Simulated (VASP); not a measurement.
```
CELL_PARAMETERS angstrom
      1.80540    -3.12704     0.00000
      1.80540     3.12704     0.00000
      0.00000     0.00000     5.66100
ATOMIC_POSITIONS crystal
  Tm 0.33333 0.66667 0.25000
  Tm 0.66667 0.33333 0.75000
```

The base run (VASP): PBE GGA, plane waves, VASP's PBE PAW potentials (set 64). Settings: 400 eV cut-off, 11×11×6 Γ-centred mesh, first-order Methfessel-Paxton smearing of 0.10 eV, potentials Tm_3.

The 4f electrons are frozen in the core of the lanthanide potential, so the 4f levels and their magnetism are missing.

One setting is varied; ΔE counts from the base run. The base run took about 20 core-seconds. The timings are rough (shared machines, no repeats); factors under 2 mean little.

Pressures at a finite cut-off, here 400 eV, hold a Pulay part, which wasn't tested here.

| setting | cost over the base run | electronic steps | ΔE (meV/atom) | pressure (GPa) |
|---|---|---|---|---|
| KPOINTS 2×2×1 Monkhorst-Pack mesh | about 1/7 | 11 | 176.1 | -3.36 |
| KPOINTS 3×3×2 Monkhorst-Pack mesh | about 1/6 | 11 | 16.5 | -2.84 |
| KPOINTS 5×5×3 Monkhorst-Pack mesh | about 1/4 | 11 | 27.6 | -1.92 |
| KPOINTS 7×7×4 Monkhorst-Pack mesh | about 1/3 | 11 | 8.9 | -2.12 |
| base run | reference | 11 | 0.0 | -2.20 |

Left out are runs that failed, have no time on record or changed the cell.

The crystal is elemental Tm, a metal, in the hcp structure. The cell was not relaxed at this level.
